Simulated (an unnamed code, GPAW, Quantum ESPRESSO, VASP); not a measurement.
## One structure in several programs: TiAl (P1, 2 atoms in the cell)

Self-consistent single point.

```xyz
2
Lattice="2.8300 0.0000 0.0000 0.0000 2.8300 0.0000 0.0000 0.0000 4.0700" Properties=species:S:1:pos:R:3 pbc="T T T"
Ti     0.0105    -0.0435     0.0482
Al     1.4045     1.4585     1.9868
```

Shared settings, as the unnamed code writes them: kpoints.mp_grid.grid = 4 4 3; scf.occupations.method = fermi_dirac; scf.occupations.width = 0.136 eV. Potentials and cutoffs stand in the table.

| code | model | pressure (GPa) | largest force (eV/Å) | cutoff |
|---|---|---|---|---|
| GPAW | PBE, GPAW PAW datasets PBE (gpaw-data 1.0.1) | 0.56 | 0.702 | 800 eV |
| VASP | PBE, VASP's PBE PAW potentials (set 64) | 0.25 | 0.697 | 300 eV |
| unnamed code | PBE, default PAW files | 0.36 | 0.694 | default |
| Quantum ESPRESSO | PBE, SSSP 1.1.2 efficiency (PBE) pseudopotentials | 0.38 | 0.698 | 50 Ry |

On the unnamed code's run: spin polarisation is off.

The spread over the programs that give each value: pressure within 0.31 GPa; largest force within 0.008 eV/Å.

The unnamed code's pressure is given at a fixed set of plane waves, as the other plane-wave codes print theirs; with its correction for the finite basis it is 0.40 GPa.

On the base mesh (8 8 6) the same programs gave: Quantum ESPRESSO pressure 0.34 GPa; the unnamed code pressure 0.31 GPa; GPAW pressure 0.52 GPa; VASP pressure 0.21 GPa.

VASP's run is marked for a possible Pulay error in its stress at this cutoff; no cutoff test was made.

The starting cell has typed, rounded lattice constants, without a prior relaxation at this level. Its atoms were displaced at random from the sites of space group no. 123.

Left out of this page: ABINIT, Elk, FLEUR and SIESTA (not drawn, or without a comparable value); CP2K (on another mesh).

Keys are those of the unnamed code.
